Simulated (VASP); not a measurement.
A (110) film of C (diamond) is held to a substrate: the a axis is strained and b keeps its length, while the normal axis and the ions relax (no surfaces; a periodic cell). The unstrained cell:

```
CELL_PARAMETERS angstrom
      3.55624     0.00000     0.00000
      0.00000     2.51517     0.00000
      0.00000     0.00000     2.51517
ATOMIC_POSITIONS crystal
  C  0.00000 0.00000 0.00000
  C  0.25000 0.00000 0.50000
  C  0.50000 0.50000 0.50000
  C  0.75000 0.50000 0.00000
```

Computed with PBEsol GGA, VASP's PBE PAW potentials (set 64) (plane waves; VASP). The films relaxed at 620 eV, and energies and bands are at 520 eV on a 6×9×9 Γ-centred mesh. The normal strain counts from the bulk cell relaxed at the lower cut-off, which shifts all its values slightly towards the negative, so that at ±1% they are lopsided by this artefact and not by elasticity; gaps come from mesh and path in this cell's own zone, into which the crystal's zone is folded, and 0.00 means none. mBJ runs use the same cells.

```csv
strain along a (%),strain along the normal (%),E over the lowest row (meV/atom),"gap, PBEsol (eV)","gap, mBJ (eV)"
-2,+0.19,6.0,3.51,4.42
-1,___,___,___,___
+1,___,___,___,___
+2,-0.28,5.3,3.71,4.65
```

Question: What belongs in the gaps?

Answer: 
- +1, strain along the normal (%): -0.18
- +1, E over the lowest row (meV/atom): 0.0
- +1, gap, PBEsol (eV): 3.87
- +1, gap, mBJ (eV): 4.80
- -1, strain along the normal (%): +0.05
- -1, E over the lowest row (meV/atom): 0.2
- -1, gap, PBEsol (eV): 3.77
- -1, gap, mBJ (eV): 4.70

Runs of the series that failed, ran out of time, didn't relax or are held back are left out.

The compound is C in the diamond structure.
